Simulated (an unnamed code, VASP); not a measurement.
# SnTe (honeycomb SnTe bilayer, AB) in two plane-wave programs, part 2 of 2

Aim: how closely do two programs agree when they are given the same cell, functional and k mesh? Of the first pair: The structure shown is the start of the unnamed-code relaxation below; VASP solves that cell, so the two are compared at the walk's first step.

VASP 6.6.1 and the unnamed code.

So far: Set-up; the unnamed code: relaxation, LDA; VASP: single point, LDA, start cell, pair 1.

### Step 4. Side by side

Known differences besides the potentials themselves: the unnamed code cuts the interaction across the vacuum, VASP repeats the sheet with a dipole correction (LDIPOL); the data sets hold 60 valence electrons in the unnamed code (on its default PAW (the set named soft_2) files) and 40 in VASP; the cutoff is 420 eV in the unnamed code and 400 eV in VASP; VASP's log shows a relativistic correction to its local exchange, the unnamed code's none. Total energies have different zeros and are not compared.

Forces (eV/Å; atoms numbered as in POSCAR):

```csv
atom,"unnamed code x, y, z","VASP x, y, z"
Te1,"0.000, 0.000, 0.530","0.000, 0.000, 0.491"
Te2,"0.000, 0.000, 0.268","0.000, 0.000, 0.224"
Sn3,"0.000, 0.000, -0.352","0.000, 0.000, -0.313"
Sn4,"0.000, 0.000, -0.447","0.000, 0.000, -0.403"
```

The forces differ by 24 meV/Å r.m.s., which is 11.2 % of the r.m.s. force of 0.214 eV/Å (both taken over all components). Where the cell holds vacuum, a pressure given here is an average over it and none of the material.

### Step 5. Further runs

Further runs change the set-up of one program: the unnamed code's method, potentials or start, or VASP's data sets, cutoff or form of LDA. The table gives that difference for each run.

```csv
run,r.m.s. force difference (meV/Å)
as above,24
VASP with the data sets Te and Sn_sv_GW and a cutoff of 520 eV,16
```

### Step 6. The unnamed code: relaxation, LDA

This run makes the geometry at which the two programs are then compared.

The structure compared here is the end of the unnamed-code relaxation.

This is the run of step 2 again, met here at its other cell.

### Step 7. VASP: single point, LDA, relaxed cell, pair 2

The same cell, functional (in two slightly different forms), mesh and smearing now go to VASP, with its own data sets.

Contents of INCAR:

```
SYSTEM = SnTe
PREC = Accurate
ENCUT = 400
EDIFF = 1E-06
NELM = 120
ISMEAR = -1
SIGMA = 0.05
LREAL = .FALSE.
ALGO = Normal
GGA = PW92
NBANDS = 26
LORBIT = 11
LWAVE = .FALSE.
LCHARG = .FALSE.
ISIF = 2
LDIPOL = .TRUE.
IDIPOL = 3
DIPOL = 0.5 0.5 0.5
LVHAR = .TRUE.
LASPH = .TRUE.
GGA_COMPAT = .FALSE.
EFERMI = MIDGAP
NELMDL = -8
KPAR = 2
```

Contents of POSCAR:

```
SnTe
1.0
    4.2005683195      0.0000000000      0.0000000000
   -2.1002841598      3.6377988750      0.0000000000
    0.0000000000      0.0000000000     44.0300000007
Te Sn
2 2
Direct
    0.6666666667      0.3333333333      0.4375759701
    0.0000000000      1.0000000000      0.5259183523
    0.3333333334      0.6666666666      0.4734559518
    0.6666666667      0.3333333333      0.5630497257
```

Contents of KPOINTS:

```
Automatic mesh
0
Gamma
12 12 1
0 0 0
```

The projector-augmented-wave data sets are Te and Sn_d (LDA family, release 64).

On the command line:

```console
> mpirun -np 2 vasp_std
```

Numbers of over 12 decimals in the logs are rounded to 6 here.

What it wrote:

```text
[banner, memory and clock lines left out]
running    2 mpi-ranks, on    1 nodes
[...]
[... a notice as in an earlier step ...]

 LDA part: xc-table for (Slater(with rela. corr.)+PW92), standard interpolation
 POSCAR, INCAR and KPOINTS ok, starting setup
[...]
entering main loop
       N       E                     dE             d eps       ncg     rms          rms(c)
DAV:   1     0.233081130838E+03    0.23308E+03   -0.14878E+04  1356   0.931E+02
DAV:   2     0.613504519654E+01   -0.22695E+03   -0.22455E+03  1244   0.237E+02
DAV:   3    -0.162553528165E+02   -0.22390E+02   -0.22296E+02  1286   0.905E+01
DAV:   4    -0.170549653795E+02   -0.79961E+00   -0.79878E+00  1348   0.200E+01
[...]
DAV:  26    -0.168465010249E+02   -0.23666E-05   -0.43361E-08   756   0.667E-04    0.692E-04
DAV:  27    -0.168465024519E+02   -0.14270E-05   -0.28542E-08   714   0.499E-04    0.711E-04
DAV:  28    -0.168465027614E+02   -0.30948E-06   -0.29287E-09   564   0.317E-04
   1 F= -.16846503E+02 E0= -.16844411E+02  d E =-.418395E-02
```

Parts of OUTCAR (step 7):

```text
  Total        0.0572922      0.0572922      0.0698077     -0.0000000      0.0000000     -0.0000000
  in kB        0.1364302      0.1364302      0.1662335     -0.0000000      0.0000000     -0.0000000
  external PRESSURE =       0.1463646 kB  Pullay stress =       0.0000000 kB

 POSITION                                       TOTAL-FORCE (eV/Angst)
 -----------------------------------------------------------------------------------
      2.10028      1.21260     19.26647        -0.000000     -0.000000     -0.034647
      0.00000      0.00000     23.15619        -0.000000     -0.000000     -0.045258
      0.00000      2.42520     20.84627         0.000000      0.000000      0.041490
      2.10028      1.21260     24.79108         0.000000      0.000000      0.038415
 -----------------------------------------------------------------------------------
    total drift:                               -0.000000     -0.000000     -0.000445

  FREE ENERGIE OF THE ION-ELECTRON SYSTEM (eV)
  ---------------------------------------------------
  free  energy   TOTEN  =       -16.8465027614 eV

  energy  without entropy=      -16.8423188083  energy(sigma->0) =      -16.84441078

[... 1 part as in an earlier step ...]

[... 2 further parts left out ...]
[key lines of the parts left out:]
E-fermi :  -2.1635
```

### Step 8. Differences

What differs besides the data sets and the points named for the pairs above, as far as they apply: the data sets hold 60 valence electrons in the unnamed code (on its default PAW (the set named soft_2) files) and 40 in VASP. Total energies have different zeros and are not compared.

Both answers:

```csv
quantity,unnamed code,VASP,difference
gap on the k mesh (eV),0.244,0.225,+0.019
```

Forces (eV/Å; atoms numbered as in POSCAR):

```csv
atom,"unnamed code x, y, z","VASP x, y, z"
Te1,"0.000, 0.000, 0.000","0.000, 0.000, -0.035"
Te2,"0.000, 0.000, 0.000","0.000, 0.000, -0.045"
Sn3,"0.000, 0.000, 0.000","0.000, 0.000, 0.041"
Sn4,"0.000, 0.000, 0.000","0.000, 0.000, 0.038"
```

The forces differ by 23 meV/Å r.m.s., where the r.m.s. force is 0.000 eV/Å in the unnamed code and 0.023 eV/Å in VASP: the atoms lie near their places of rest in the unnamed code, so a percentage would say little (all taken over all components). A gap on the mesh is an upper bound, since the band edges may lie between its points. Where the cell holds vacuum, a pressure given here is an average over it and none of the material.

### Step 9. Outcome

- r.m.s. force difference (single point, LDA, start cell, pair 1): 11 % of the r.m.s. force
- r.m.s. force difference (single point, LDA, relaxed cell, pair 2): 23 meV/Å

What this shows: The r.m.s. force difference is 11 % of the r.m.s. force (single point, LDA, start cell, pair 1), beyond the 3 % picked in this series as the mark of a large difference. The data sets hold unlike numbers of valence electrons (60 in the unnamed code and 40 in VASP), so part of the differences may come from the potentials. Single point, LDA, start cell, pair 1, VASP with the data sets Te and Sn_sv_GW and a cutoff of 520 eV: r.m.s. force difference goes from 24 to 16 meV/Å. What causes the difference of the single point, LDA, relaxed cell, pair 2 pair stays open here. Such differences can come from data sets, numerical settings and the points named under the comparisons, not from the functional's error against experiment.

[Lines on the potential files, build, host, timing and source positions are cut from VASP's logs without a mark.]

[Logs are printed without paths, hosts, clocks, repeated set-up lines and the standing remarks that a program may print on its own settings, such as how far it seeks lower states.]

[Hosts, paths, dates, database ids (printed as entryN), source tags and the programs' standing remarks are cut or masked in the printed files.]

[VASP runs that did not converge can be left out without a line of their own.]
